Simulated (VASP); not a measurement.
A run of VASP 6.6.1 is set up as follows.

Contents of INCAR:

```
SYSTEM = HfIr3
PREC = Accurate
ENCUT = 520
EDIFF = 1E-7
ISMEAR = -1
SIGMA = 0.05
LREAL = .False.
LASPH = .True.
NELM = 100
ALGO = Normal
ISIF = 2
LWAVE = .False.
LCHARG = .False.
GGA = PE
NBANDS = 26
```

The input KPOINTS:

```
regular mesh
0
Gamma
  4 4 1
  0 0 0
```

File POSCAR:

```
HfIr3
1.0
   -4.0625950000      0.0000000000      0.0000000000
   -0.0079730000      4.0689120000      0.0000000000
    0.0000000000      0.0000000000    -13.7085550000
Ir Hf
3 1
Direct
    0.0050351852      0.5161271613      0.9282710687
    0.4853539485      0.4878308993      0.7625075728
    0.5792326327      0.9674404362      0.9278198906
    0.9785762391      0.0437807453      0.7763068391
```

Potentials or basis: VASP PAW PBE potentials, release 64 (Ir, Hf_pv).

Run with:

```console
$ cat potpaw_PBE.64/Ir/POTCAR potpaw_PBE.64/Hf_pv/POTCAR > POTCAR
$ mpirun -np 1 vasp_std > vasp.out
```

Question: Predict the largest force.

Answer: 2.262 eV/Å.

Question: Predict the band gap on the k mesh.

Answer: None (metal or under the smearing width).

Forces in eV/Å, atoms in the order of the input:
```
Ir  -0.180  0.042  1.802
Ir   0.298  0.060 -2.241
Ir   0.120 -0.003  1.522
Hf  -0.238 -0.099 -1.083
```

Caveat: the k mesh is coarse (spacing up to 0.39 Å⁻¹), so the values aren't converged. Spin-orbit coupling is left out, which matters for the levels of Hf, Ir.

Cost: the PBE single point behind this (4 atoms in its input) took 77 s of wall time on one MPI rank of Intel Xeon 6975P-C (Granite Rapids). The host was shared with other jobs.
